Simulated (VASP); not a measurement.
These are PBEsol GGA, VASP's PBE PAW potentials (set 64) (plane waves; VASP) values and carry that method's errors.

Gaps are without spin-orbit coupling.

**Question.** Order these relaxed crystals by band gap, smallest first: HfSiO4, I4_1/amd (141); BN, F-43m (216); Mg3Sb2, P-3m1 (164); Cr2O3, R-3c (167).

**Answer.** Mg3Sb2, P-3m1 (164) (0.18 eV), Cr2O3, R-3c (167) (1.39 eV), BN, F-43m (216) (4.28 eV), HfSiO4, I4_1/amd (141) (5.38 eV)
